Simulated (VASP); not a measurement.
A cell of Na₂S (antifluorite) near equilibrium:

```
CELL_PARAMETERS angstrom
      0.00000     3.27444     3.27444
      3.27444     0.00000     3.27444
      3.27444     3.27444     0.00000
ATOMIC_POSITIONS crystal
  Na 0.25000 0.25000 0.25000
  Na 0.75000 0.75000 0.75000
  S  0.00000 0.00000 0.00000
```

Calculation: PBE GGA, VASP's PBE PAW potentials (set 64) (plane waves; VASP 6.6.1).

```json
[
 {"run": "as it is", "ΔE (meV/atom)": "0.0", "σxx": "0.22", "σyy": "0.22", "σzz": "0.22", "largest shear component, with its sign (GPa)": "0.00", "largest force (eV/Å)": "0.000", "gap (eV)": "2.47"},
 {"run": "after one change", "ΔE (meV/atom)": "0.1", "σxx": "0.22", "σyy": "0.22", "σzz": "0.22", "largest shear component, with its sign (GPa)": "0.21", "largest force (eV/Å)": "0.013", "gap (eV)": "2.46"}
]
```
Stress is in GPa, positive when the cell is compressed; gaps are those on the k-mesh, and 0.00 means metallic.

Task: What was changed between the two runs?
A. biaxial strain of +1.5 % in the yz plane
B. biaxial strain of +3.0 % in the xz plane
C. isotropic strain of +1.0 %
D. shear strain γ_yz = -1.0 %

Result: D, shear strain γ_yz = -1.0 %

The compound is Na2S in the antifluorite structure.
